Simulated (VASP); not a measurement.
# Li: Li into a neighbouring Li vacancy, part 4 of 5

Aim: the barrier for one hop in Li: Li into a neighbouring Li vacancy.

VASP 6.6.1; PBEsol; plane waves and PAW (Li).

So far. Step 3 (Relax the start): The run ended after 8 ionic steps, 0.108 eV below its first step, once the forces on the free atoms met EDIFFG = -0.05. Step 4 (Relax the end): The run ended after 8 ionic steps, 0.117 eV below its first step, once the forces on the free atoms met EDIFFG = -0.05.

### 5. Nudged elastic band

Images on a straight line between the ends relax across the path, while springs keep them spaced along it.

The input, INCAR:

```
SYSTEM = Li
PREC = Normal
ENCUT = 280
EDIFF = 1E-05
NELM = 120
ISMEAR = 1
SIGMA = 0.15
LREAL = Auto
ALGO = Fast
GGA = PS
LWAVE = .FALSE.
LCHARG = .FALSE.
NCORE = 2
IMAGES = 3
SPRING = -5
IBRION = 1
POTIM = 0.3
NSW = 50
EDIFFG = -0.05
ISYM = 0
ISIF = 0
```

The input, POSCAR:

```
Li
1.0
   10.3537268592      0.0000000000      0.0000000000
    0.0000000000     10.3537268592      0.0000000000
    0.0000000000      0.0000000000     10.3537268592
Li
53
Direct
    0.3429033016      0.0004299212      0.0000530025
    0.6561728626      0.0010061210      0.9996907564
    0.0001748236      0.3428441678      0.9987601236
    0.0010857236      0.9995260408      0.3429896963
    0.1595967407      0.1605966754      0.1597723084
    0.3335831719      0.3338844951      0.9997382790
    0.3337490880      0.0002011380      0.3335516055
    0.4989199154      0.1679427610      0.1685360612
    0.6678750736      0.3340755362      0.9992440477
    0.6654232859      0.0001393823      0.3330198688
    0.8402565453      0.1594999933      0.1598586165
    0.9998643964      0.6569796873      0.9981077932
    0.0002516705      0.3346845348      0.3341589309
    0.1666446265      0.4996415965      0.1675643408
    0.3340677456      0.6642622191      0.9997499152
    0.0008065712      0.9994013312      0.6555499804
    0.1684251361      0.1681213216      0.4993105266
    0.3316138008      0.3338125713      0.3333841709
    0.4999140814      0.4992790862      0.1674492337
    0.6664570461      0.6654617353      0.9998561335
    0.3343195010      0.9999649762      0.6648619136
    0.4995973761      0.1693538051      0.4981886838
    0.6690372685      0.3326507145      0.3325719558
    0.8334684797      0.4991295394      0.1666137592
    0.6646870486      0.9997497599      0.6647210814
    0.8323031634      0.1664554380      0.4998411253
    0.0005189286      0.6655339201      0.3335759474
    0.1612928058      0.8390863793      0.1600296274
    0.0001830933      0.3338995729      0.6649249621
    0.1691270263      0.5000798979      0.5002668137
    0.3326611504      0.6666161924      0.3318681382
    0.5000311690      0.8317538869      0.1671931168
    0.1597363685      0.1603028092      0.8395411940
    0.3327402766      0.3333943893      0.6673817020
    0.5006701241      0.4988779096      0.4987088651
    0.6675970921      0.6677943096      0.3322025332
    0.8401462151      0.8398641281      0.1594623670
    0.4990745362      0.1669308879      0.8310527315
    0.6678048362      0.3311058902      0.6672685114
    0.8319538297      0.5007145075      0.4996246522
    0.8400797672      0.1600785943      0.8388356628
    0.0000476058      0.6661529814      0.6660606950
    0.1700199515      0.8309737482      0.4987709530
    0.1679142248      0.4996994009      0.8309784810
    0.3325414646      0.6674679239      0.6668959808
    0.4995515579      0.8313931881      0.4989240909
    0.5010095757      0.4995593826      0.8308764494
    0.6662187601      0.6675153832      0.6662969346
    0.8311530744      0.8326251670      0.4987632121
    0.8323445960      0.4996673390      0.8305731969
    0.1609906214      0.8409632422      0.8402205456
    0.4997689814      0.8317762988      0.8319336339
    0.8396787532      0.8408769048      0.8401964996
```

The input, KPOINTS:

```
Automatic mesh
0
Monkhorst-Pack
2 2 2
0 0 0
```

The input, 00/POSCAR:

```
Li
1.0
   10.3537268592      0.0000000000      0.0000000000
    0.0000000000     10.3537268592      0.0000000000
    0.0000000000      0.0000000000     10.3537268592
Li
53
Direct
    0.3429033016      0.0004299212      0.0000530025
    0.6561728626      0.0010061210      0.9996907564
    0.0001748236      0.3428441678      0.9987601236
    0.0010857236      0.9995260408      0.3429896963
    0.1595967407      0.1605966754      0.1597723084
    0.3335831719      0.3338844951      0.9997382790
    0.3337490880      0.0002011380      0.3335516055
    0.4989199154      0.1679427610      0.1685360612
    0.6678750736      0.3340755362      0.9992440477
    0.6654232859      0.0001393823      0.3330198688
    0.8402565453      0.1594999933      0.1598586165
    0.9998643964      0.6569796873      0.9981077932
    0.0002516705      0.3346845348      0.3341589309
    0.1666446265      0.4996415965      0.1675643408
    0.3340677456      0.6642622191      0.9997499152
    0.0008065712      0.9994013312      0.6555499804
    0.1684251361      0.1681213216      0.4993105266
    0.3316138008      0.3338125713      0.3333841709
    0.4999140814      0.4992790862      0.1674492337
    0.6664570461      0.6654617353      0.9998561335
    0.3343195010      0.9999649762      0.6648619136
    0.4995973761      0.1693538051      0.4981886838
    0.6690372685      0.3326507145      0.3325719558
    0.8334684797      0.4991295394      0.1666137592
    0.6646870486      0.9997497599      0.6647210814
    0.8323031634      0.1664554380      0.4998411253
    0.0005189286      0.6655339201      0.3335759474
    0.1612928058      0.8390863793      0.1600296274
    0.0001830933      0.3338995729      0.6649249621
    0.1691270263      0.5000798979      0.5002668137
    0.3326611504      0.6666161924      0.3318681382
    0.5000311690      0.8317538869      0.1671931168
    0.1597363685      0.1603028092      0.8395411940
    0.3327402766      0.3333943893      0.6673817020
    0.5006701241      0.4988779096      0.4987088651
    0.6675970921      0.6677943096      0.3322025332
    0.8401462151      0.8398641281      0.1594623670
    0.4990745362      0.1669308879      0.8310527315
    0.6678048362      0.3311058902      0.6672685114
    0.8319538297      0.5007145075      0.4996246522
    0.8400797672      0.1600785943      0.8388356628
    0.0000476058      0.6661529814      0.6660606950
    0.1700199515      0.8309737482      0.4987709530
    0.1679142248      0.4996994009      0.8309784810
    0.3325414646      0.6674679239      0.6668959808
    0.4995515579      0.8313931881      0.4989240909
    0.5010095757      0.4995593826      0.8308764494
    0.6662187601      0.6675153832      0.6662969346
    0.8311530744      0.8326251670      0.4987632121
    0.8323445960      0.4996673390      0.8305731969
    0.1609906214      0.8409632422      0.8402205456
    0.4997689814      0.8317762988      0.8319336339
    0.8396787532      0.8408769048      0.8401964996
```

The input, 01/POSCAR:

```
Li
1.0
   10.3537268592      0.0000000000      0.0000000000
    0.0000000000     10.3537268592      0.0000000000
    0.0000000000      0.0000000000     10.3537268592
Li
53
Direct
    0.3391115988      0.0020219176      0.0013694519
    0.6588158940      0.0007180429      0.9992356564
    0.0016583483      0.3390623646      1.0006744424
    0.0024959105      1.0009471119      0.3389711528
    0.1212929728      0.1217867508      0.1214965256
    0.3320053857      0.3323928690      1.0007208914
    0.3323357484      0.0018360712      0.3317107425
    0.5014958424      0.1680958293      0.1676651480
    0.6677890245      0.3340800962      0.9988420720
    0.6656078221     -0.0000870389      0.3329472010
    0.8362077519      0.1613375408      0.1613129664
    0.9998387482      0.6591280282      0.9988098326
    0.0017988900      0.3328603144      0.3324977277
    0.1668770377      0.5018714242      0.1675988653
    0.3341333303      0.6644367926      0.9995542158
    0.0003018597      0.9988469480      0.6580717483
    0.1677373652      0.1679167054      0.5018308723
    0.3304940552      0.3319631983      0.3319132909
    0.5003416220      0.4991253547      0.1672300258
    0.6665230506      0.6656530204      0.9996337342
    0.3341555434      0.9995544732      0.6653194323
    0.4999640440      0.1684701792      0.4989871662
    0.6685121604      0.3328120515      0.3329717284
    0.8330694040      0.4994039020      0.1668089111
    0.6654729467      0.9993499657      0.6652313197
    0.8323592432      0.1662100929      0.4998209755
    0.0000962500      0.6660453310      0.3334793843
    0.1630194698      0.8352061625      0.1617253610
   -0.0002629720      0.3340820649      0.6650251890
    0.1685438608      0.5003526802      0.5001501691
    0.3334070144      0.6662703717      0.3326415889
    0.5001231462      0.8318751081      0.1669081625
    0.1612159202      0.1620076701      0.8353694562
    0.3330471907      0.3337644465      0.6669746149
    0.5004468470      0.4987350374      0.4988245003
    0.6669747431      0.6674219844      0.3325222561
    0.8380874010      0.8378736554      0.1610993027
    0.4996762825      0.1672439356      0.8310954720
    0.6679327452      0.3320668904      0.6667575368
    0.8323928468      0.5006643336      0.4992827111
    0.8385565514      0.1615110564      0.8372164633
   -0.0003548956      0.6665859566      0.6657788442
    0.1693070730      0.8312148385      0.4990673570
    0.1675767492      0.5001092098      0.8309809938
    0.3332644484      0.6672120613      0.6665819304
    0.4995326973      0.8319145221      0.4989320452
    0.5009224488      0.4991782164      0.8313069756
    0.6663576534      0.6673403790      0.6660210701
    0.8315965894      0.8327826957      0.4982442072
    0.8328267320      0.5000545497      0.8310847043
    0.1622090742      0.8385557826      0.8384318098
    0.4999254631      0.8322347587      0.8324335401
    0.8383292217      0.8389319580      0.8387165196
```

The input, 02/POSCAR:

```
Li
1.0
   10.3537268592      0.0000000000      0.0000000000
    0.0000000000     10.3537268592      0.0000000000
    0.0000000000      0.0000000000     10.3537268592
Li
53
Direct
    0.3353198961      0.0036139141      0.0026859013
    0.6614589254      0.0004299649      0.9987805564
    0.0031418729      0.3352805614      1.0025887612
    0.0039060974      1.0023681830      0.3349526092
    0.0829892048      0.0829768261      0.0832207427
    0.3304275996      0.3309012429      1.0017035038
    0.3309224088      0.0034710044      0.3298698794
    0.5040717695      0.1682488976      0.1667942349
    0.6677029754      0.3340846561      0.9984400964
    0.6657923583     -0.0003134601      0.3328745332
    0.8321589586      0.1631750884      0.1627673164
    0.9998131000      0.6612763692      0.9995118720
    0.0033461096      0.3310360940      0.3308365245
    0.1671094489      0.5041012518      0.1676333898
    0.3341989150      0.6646113662      0.9993585165
   -0.0002028519      0.9982925647      0.6605935162
    0.1670495942      0.1677120892      0.5043512180
    0.3293743096      0.3301138253      0.3304424110
    0.5007691626      0.4989716232      0.1670108178
    0.6665890551      0.6658443055      0.9994113349
    0.3339915857      0.9991439702      0.6657769510
    0.5003307119      0.1675865532      0.4997856486
    0.6679870524      0.3329733886      0.3333715009
    0.8326703283      0.4996782647      0.1670040630
    0.6662588448      0.9989501715      0.6657415580
    0.8324153230      0.1659647478      0.4998008258
   -0.0003264286      0.6665567420      0.3333828212
    0.1647461338      0.8313259456      0.1634210946
   -0.0007090374      0.3342645568      0.6651254160
    0.1679606953      0.5006254625      0.5000335244
    0.3341528784      0.6659245510      0.3334150395
    0.5002151234      0.8319963294      0.1666232082
    0.1626954720      0.1637125310      0.8311977184
    0.3333541048      0.3341345038      0.6665675278
    0.5002235698      0.4985921652      0.4989401355
    0.6663523940      0.6670496592      0.3328419790
    0.8360285868      0.8358831826      0.1627362384
    0.5002780288      0.1675569834      0.8311382126
    0.6680606543      0.3330278906      0.6662465621
    0.8328318639      0.5006141598      0.4989407700
    0.8370333355      0.1629435186      0.8355972638
   -0.0007573971      0.6670189319      0.6654969934
    0.1685941946      0.8314559288      0.4993637611
    0.1672392736      0.5005190187      0.8309835067
    0.3339874322      0.6669561986      0.6662678800
    0.4995138367      0.8324358560      0.4989399996
    0.5008353218      0.4987970501      0.8317375019
    0.6664965466      0.6671653748      0.6657452056
    0.8320401044      0.8329402243      0.4977252024
    0.8333088680      0.5004417604      0.8315962117
    0.1634275271      0.8361483230      0.8366430740
    0.5000819448      0.8326932186      0.8329334462
    0.8369796902      0.8369870112      0.8372365397
```

The input, 03/POSCAR:

```
Li
1.0
   10.3537268592      0.0000000000      0.0000000000
    0.0000000000     10.3537268592      0.0000000000
    0.0000000000      0.0000000000     10.3537268592
Li
53
Direct
    0.3315281934      0.0052059106      0.0040023506
    0.6641019568      0.0001418868      0.9983254564
    0.0046253976      0.3314987582      1.0045030799
    0.0053162844      1.0037892541      0.3309340657
    0.0446854369      0.0441669014      0.0449449598
    0.3288498134      0.3294096168      1.0026861161
    0.3295090693      0.0051059376      0.3280290164
    0.5066476965      0.1684019658      0.1659233218
    0.6676169263      0.3340892161      0.9980381207
    0.6659768945     -0.0005398814      0.3328018653
    0.8281101652      0.1650126359      0.1642216664
    0.9997874518      0.6634247101      1.0002139114
    0.0048933291      0.3292118737      0.3291753213
    0.1673418601      0.5063310795      0.1676679142
    0.3342644997      0.6647859398      0.9991628172
   -0.0007075634      0.9977381814      0.6631152841
    0.1663618233      0.1675074729      0.5068715636
    0.3282545640      0.3282644523      0.3289715310
    0.5011967033      0.4988178918      0.1667916098
    0.6666550596      0.6660355906      0.9991889356
    0.3338276280      0.9987334671      0.6662344698
    0.5006973798      0.1667029272      0.5005841310
    0.6674619443      0.3331347256      0.3337712734
    0.8322712526      0.4999526274      0.1671992150
    0.6670447428      0.9985503773      0.6662517963
    0.8324714028      0.1657194027      0.4997806760
   -0.0007491071      0.6670681530      0.3332862580
    0.1664727978      0.8274457288      0.1651168283
   -0.0011551027      0.3344470487      0.6652256430
    0.1673775298      0.5008982448      0.4999168798
    0.3348987425      0.6655787302      0.3341884902
    0.5003071006      0.8321175506      0.1663382540
    0.1641750237      0.1654173918      0.8270259806
    0.3336610189      0.3345045610      0.6661604407
    0.5000002926      0.4984492930      0.4990557707
    0.6657300450      0.6666773341      0.3331617018
    0.8339697727      0.8338927098      0.1643731741
    0.5008797752      0.1678700311      0.8311809532
    0.6681885633      0.3339888907      0.6657355874
    0.8332708810      0.5005639859      0.4985988290
    0.8355101196      0.1643759807      0.8339780642
   -0.0011598985      0.6674519072      0.6652151425
    0.1678813161      0.8316970191      0.4996601652
    0.1669017979      0.5009288276      0.8309860196
    0.3347104161      0.6667003360      0.6659538296
    0.4994949761      0.8329571900      0.4989479539
    0.5007481949      0.4984158838      0.8321680282
    0.6666354399      0.6669903706      0.6654693411
    0.8324836193      0.8330977530      0.4972061976
    0.8337910039      0.5008289710      0.8321077191
    0.1646459800      0.8337408633      0.8348543383
    0.5002384264      0.8331516786      0.8334333524
    0.8356301586      0.8350420643      0.8357565598
```

The input, 04/POSCAR:

```
Li
1.0
   10.3537268592      0.0000000000      0.0000000000
    0.0000000000     10.3537268592      0.0000000000
    0.0000000000      0.0000000000     10.3537268592
Li
53
Direct
    0.3277364906      0.0067979070      0.0053188000
    0.6667449882     -0.0001461912      0.9978703564
    0.0061089223      0.3277169550      1.0064173987
    0.0067264713      1.0052103252      0.3269155222
    0.0063816690      0.0053569768      0.0066691770
    0.3272720272      0.3279179907      1.0036687285
    0.3280957297      0.0067408708      0.3261881534
    0.5092236235      0.1685550341      0.1650524086
    0.6675308772      0.3340937760      0.9976361450
    0.6661614307     -0.0007663026      0.3327291975
    0.8240613718      0.1668501834      0.1656760163
    0.9997618036      0.6655730510      1.0009159508
    0.0064405486      0.3273876533      0.3275141181
    0.1675742713      0.5085609072      0.1677024387
    0.3343300844      0.6649605133      0.9989671178
   -0.0012122749      0.9971837982      0.6656370520
    0.1656740523      0.1673028567      0.5093919093
    0.3271348184      0.3264150793      0.3275006510
    0.5016242439      0.4986641603      0.1665724019
    0.6667210641      0.6662268757      0.9989665363
    0.3336636704      0.9983229641      0.6666919885
    0.5010640477      0.1658193013      0.5013826134
    0.6669368362      0.3332960626      0.3341710460
    0.8318721769      0.5002269900      0.1673943669
    0.6678306409      0.9981505831      0.6667620346
    0.8325274826      0.1654740576      0.4997605262
   -0.0011717857      0.6675795639      0.3331896949
    0.1681994618      0.8235655120      0.1668125619
   -0.0016011681      0.3346295407      0.6653258699
    0.1667943643      0.5011710271      0.4998002352
    0.3356446065      0.6652329095      0.3349619409
    0.5003990778      0.8322387718      0.1660532997
    0.1656545754      0.1671222527      0.8228542428
    0.3339679330      0.3348746182      0.6657533536
    0.4997770155      0.4983064208      0.4991714059
    0.6651076960      0.6663050089      0.3334814247
    0.8319109586      0.8319022371      0.1660101098
    0.5014815215      0.1681830788      0.8312236937
    0.6683164723      0.3349498909      0.6652246128
    0.8337098981      0.5005138120      0.4982568879
    0.8339869038      0.1658084429      0.8323588647
   -0.0015624000      0.6678848824      0.6649332917
    0.1671684376      0.8319381094      0.4999565692
    0.1665643223      0.5013386365      0.8309885324
    0.3354333999      0.6664444734      0.6656397792
    0.4994761155      0.8334785240      0.4989559082
    0.5006610680      0.4980347176      0.8325985544
    0.6667743331      0.6668153664      0.6651934766
    0.8329271343      0.8332552817      0.4966871927
    0.8342731399      0.5012161817      0.8326192265
    0.1658644328      0.8313334037      0.8330656025
    0.5003949081      0.8336101385      0.8339332586
    0.8342806271      0.8330971175      0.8342765798
```

The projector-augmented-wave data sets are Li (PBE family, release 64).

The run is started by

```sh
> mpirun -np 6 vasp_std
```

Output:

```text
[banner, memory and clock lines left out]
running    6 mpi-ranks, on    1 nodes
 each image running on    2 cores
 distrk:  each k-point on    2 cores,    1 groups
 distr:  one band on    2 cores,    1 groups

 POSCAR found type information on POSCAR Li
 01/POSCAR found :  1 types and      53 ions
 [... a notice as in an earlier step ...]

 LDA part: xc-table for (Slater+PW92), standard interpolation
 POSCAR found type information on POSCAR Li
 00/POSCAR found :  1 types and      53 ions
 POSCAR found type information on POSCAR Li
 04/POSCAR found :  1 types and      53 ions
 POSCAR, INCAR and KPOINTS ok, starting setup
 FFT: planning ... GRIDC
 FFT: planning ... GRID_SOFT
 FFT: planning ... GRID
 WAVECAR not read
 entering main loop
       N       E                     dE             d eps       ncg     rms          rms(c)
DAV:   1    -0.561083277020E+02   -0.56108E+02   -0.90270E+03   424   0.409E+02
DAV:   2    -0.100232031361E+03   -0.44124E+02   -0.40569E+02   500   0.512E+01
DAV:   3    -0.102846598387E+03   -0.26146E+01   -0.24406E+01   552   0.108E+01
DAV:   4    -0.102916344772E+03   -0.69746E-01   -0.69116E-01   504   0.198E+00
DAV:   5    -0.102917873332E+03   -0.15286E-02   -0.15275E-02   496   0.303E-01    0.159E+00
RMM:   6    -0.102598835589E+03    0.31904E+00   -0.35347E-01   424   0.619E-01    0.846E-01
RMM:   7    -0.102552529236E+03    0.46306E-01   -0.60644E-02   424   0.454E-01    0.530E-01
RMM:   8    -0.102534353072E+03    0.18176E-01   -0.41004E-02   424   0.300E-01    0.203E-01
RMM:   9    -0.102532918040E+03    0.14350E-02   -0.58479E-03   430   0.169E-01    0.663E-02
RMM:  10    -0.102532950215E+03   -0.32175E-04   -0.17745E-03   445   0.992E-02    0.237E-02
RMM:  11    -0.102532950394E+03   -0.17817E-06   -0.38242E-04   438   0.465E-02    0.767E-03
RMM:  12    -0.102532957017E+03   -0.66230E-05   -0.10692E-04   391   0.270E-02    0.386E-03
RMM:  13    -0.102532957344E+03   -0.32733E-06   -0.18215E-05   312   0.110E-02
   1 F= -.10253296E+03 E0= -.10253879E+03  d E =-.102533E+03
[... from here on, the cycles between the ionic steps are left out ...]
   2 F= -.10253714E+03 E0= -.10254298E+03  d E =-.417975E-02
   3 F= -.10259201E+03 E0= -.10259814E+03  d E =-.548698E-01
   4 F= -.10259228E+03 E0= -.10259839E+03  d E =-.271443E-03
   5 F= -.10259379E+03 E0= -.10259986E+03  d E =-.151059E-02
   6 F= -.10259528E+03 E0= -.10260135E+03  d E =-.148806E-02
   7 F= -.10260245E+03 E0= -.10260854E+03  d E =-.717478E-02
   8 F= -.10260786E+03 E0= -.10261397E+03  d E =-.540604E-02
   9 F= -.10261958E+03 E0= -.10262582E+03  d E =-.117200E-01
  10 F= -.10262256E+03 E0= -.10262886E+03  d E =-.298291E-02
  11 F= -.10262580E+03 E0= -.10263217E+03  d E =-.323740E-02
 BRION: g(F)=  0.175E-02 g(S)=  0.000E+00
 BRIONS problems: POTIM should be increased
 retain N=  1 mean eig=32.14
 eig:  32.142
 bond charge predicted
       N       E                     dE             d eps       ncg     rms          rms(c)
DAV:   1    -0.102627958239E+03   -0.21624E-02   -0.19693E-02   439   0.351E-01    0.360E-02
RMM:   2    -0.102627829044E+03    0.12920E-03   -0.94395E-04   424   0.721E-02    0.149E-02
RMM:   3    -0.102627818376E+03    0.10668E-04   -0.14671E-04   423   0.393E-02    0.613E-03
RMM:   4    -0.102627819650E+03   -0.12744E-05   -0.40930E-05   378   0.189E-02
  12 F= -.10262782E+03 E0= -.10263423E+03  d E =-.202152E-02
 BRION: g(F)=  0.153E-02 g(S)=  0.000E+00
 BRIONS problems: POTIM should be increased
 retain N=  1 mean eig=40.22
 eig:  40.219
 reached required accuracy - stopping structural energy minimisation
```

Run time: 2.1 min. Hardware: 6 MPI ranks of AMD EPYC 7R43, shared host; peak memory 1.1 GiB; 13 min of CPU time.

(Part 4 of 5 ends here.)

[Lines on the potential files, build, host, timing and source positions are cut from VASP's logs without a mark.]

[Logs are printed without paths, hosts, clocks, repeated set-up lines and the standing remarks that a program may print on its own settings, such as how far it seeks lower states.]

[Hosts, paths, dates, database ids (printed as entryN), source tags and the programs' standing remarks are cut or masked in the printed files.]

[Runs that stopped without an error message from VASP are left out.]
